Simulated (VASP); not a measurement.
All values below come from LDA (Ceperley-Alder, Perdew-Zunger), VASP's LDA PAW potentials (set 64) (plane waves; VASP 6.6.1).

A VASP calculation is set up with these files.

### INCAR
```
! general
SYSTEM =CsSbF6
PREC   =Accurate
ENCUT  =400
LREAL  =.False.
LASPH  =.True.

! electronic loop
EDIFF  =1E-6
NELM   =100
ALGO   =Normal
LMAXMIX=4

! smearing
ISMEAR =0
SIGMA  =0.01

! ions
ISIF   =2

! output
LWAVE  =.False.
LCHARG =.False.
```

**KPOINTS**
```
Automatic mesh
0
gamma
 5 5 5
0 0 0
```

### POSCAR
```
CsSbF6
1
    3.9135150000     2.2594690000     2.6796430000
   -3.9135150000     2.2594690000     2.6796430000
    0.0000000000    -4.5189380000     2.6796430000
Cs Sb F
1 1 6
Direct
  0.5000000000   0.5000000000   0.5000000000
  0.0000000000   0.0000000000   0.0000000000
  0.6955700000   0.0781900000   0.8108400000
  0.3044300000   0.9218100000   0.1891600000
  0.8108400000   0.6955700000   0.0781900000
  0.1891600000   0.3044300000   0.9218100000
  0.0781900000   0.8108400000   0.6955700000
  0.9218100000   0.1891600000   0.3044300000
```

POTCAR, in this order: Cs_sv Sb F (LDA.64 set). Program: vasp_std.

Problem. What will the output report for the number of irreducible k-points (NKPTS), largest plane-wave count, number of space-group operations, FFT grid (NGX, NGY, NGZ)?

Solution. 
| Item | Result |
|---|---|
| number of irreducible k-points (NKPTS) | 23 |
| largest plane-wave count | 2602 |
| number of space-group operations | 6 |
| FFT grid (NGX, NGY, NGZ) | 36 × 36 × 36 |

The structure comes from a computed database's CsSbF6 entry (R-3); how it stands against other phases isn't given here. The cell was not relaxed at this level.
